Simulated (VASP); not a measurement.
A convergence study with VASP on Co (hcp): a few settings are varied, all else stays as given below, so the limit is that of these other settings. The cell's lengths are 1 % over those of the tabulated start and one atom is moved, so it is off equilibrium.

```
Co
1.0
    1.26755    -2.19546     0.00000
    1.26755     2.19546     0.00000
    0.00000     0.00000     4.11070
Co
2
Cartesian
  1.26755   0.73182   1.02767
  1.32815  -0.73182   3.08302
```
Starting moments (μB, in the order of the record's atoms Co Co): 1.8 1.8.

Level of theory: PBE GGA, VASP's PBE PAW potentials (set 64) (plane waves; VASP). The last row used: 900 eV cut-off, 14×14×8 Γ-centred mesh, first-order Methfessel-Paxton smearing of 0.10 eV, potentials Co_sv.

Energies of different potentials or hybrids have different zeros. The moment is the total of the two-atom cell, not per atom.

```
setting                    E (eV/atom)  pressure (GPa)  largest force (eV/Å)  moment (μB)  plane waves
-------------------------  -----------  --------------  --------------------  -----------  -----------
ENCUT = 300, POTCAR Co         -7.0191          -10.18                 0.099        3.332          287
ENCUT = 400, POTCAR Co         -7.0103          -10.36                 0.099        3.330          428
ENCUT = 520, POTCAR Co         -7.0094           -9.85                 0.100        3.329          640
ENCUT = 700, POTCAR Co         -7.0091           -9.88                 0.100        3.328          989
ENCUT = 900, POTCAR Co         -7.0091           -9.86                 0.100        3.328         1424
ENCUT = 300, POTCAR Co_pv      -7.0156          -10.39                 0.101        3.337          287
ENCUT = 400, POTCAR Co_pv      -7.0070          -10.69                 0.101        3.334          428
ENCUT = 520, POTCAR Co_pv      -7.0092           -9.18                 0.102        3.332          640
ENCUT = 700, POTCAR Co_pv      -7.0090           -9.24                 0.102        3.332          989
ENCUT = 900, POTCAR Co_pv      -7.0092           -9.13                 0.102        3.332         1424
ENCUT = 300, POTCAR Co_sv      -4.7915         -519.84                 0.191        3.247          287
ENCUT = 400, POTCAR Co_sv      -7.0808          -19.14                 0.097        3.360          428
ENCUT = 520, POTCAR Co_sv      -7.0871          -12.69                 0.100        3.362          640
ENCUT = 700, POTCAR Co_sv      -7.0985          -10.29                 0.098        3.363          989
ENCUT = 900, POTCAR Co_sv      -7.0992           -9.77                 0.099        3.363         1424
```

Left out are rungs that failed or repeat a setting and relaxations that didn't move; long series are thinned to 24 rows.

The compound is Co in the hcp structure. The cell was not relaxed at this level, it is distorted from the ideal structure. The spin order is the one that the start imposed; others were not tried in this run.
